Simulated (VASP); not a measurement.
Input:

```
CELL_PARAMETERS angstrom
      0.00000     2.88541     2.88541
      2.88541     0.00000     2.88541
      2.88541     2.88541     0.00000
ATOMIC_POSITIONS crystal
  Pb 0.00000 0.00000 0.00000
  F  0.25000 0.25000 0.25000
  F  0.75000 0.75000 0.75000
```

Computed with PBE GGA, VASP's PBE PAW potentials (set 64) (plane waves; VASP). Run with 620 eV cut-off, 7×7×7 Γ-centred mesh, Gaussian smearing of 0.050 eV, potentials Pb_d F.

Energy and stress use the plane-wave basis of the starting cell.

Problem. The ions, cell shape and volume at an external pressure of 20.0 GPa are relaxed. Give the cell that the relaxation ends in.

Solution. 
```
CELL_PARAMETERS angstrom
      0.00000     2.81441     2.81441
      2.81441     0.00000     2.81441
      2.81441     2.81441     0.00000
ATOMIC_POSITIONS crystal
  Pb 0.00000 0.00000 0.00000
  F  0.25000 0.25000 0.25000
  F  0.75000 0.75000 0.75000
```
Space group Fm-3m (225), at a tolerance of 0.03 Å.

Problem. How do energy and volume change from the first to the last step?

Solution. The energy (σ→0) changes by +105.2 meV/atom and the volume by -7.2 %, in 3 ionic steps.

```json
[
 {"step": "1", "E(σ→0) (eV)": "-14.1800", "max force (eV/Å)": "0.000", "pressure (GPa)": "10.04", "volume (Å³)": "48.05"},
 {"step": "2", "E(σ→0) (eV)": "-13.3560", "max force (eV/Å)": "0.000", "pressure (GPa)": "32.79", "volume (Å³)": "41.45"},
 {"step": "3", "E(σ→0) (eV)": "-13.8643", "max force (eV/Å)": "0.000", "pressure (GPa)": "19.87", "volume (Å³)": "44.59"}
]
```

The compound is PbF2 in the fluorite structure, the β form. This run relaxes it under an external pressure of 20 GPa. Symmetry was kept, so distortions that lower it aren't found.
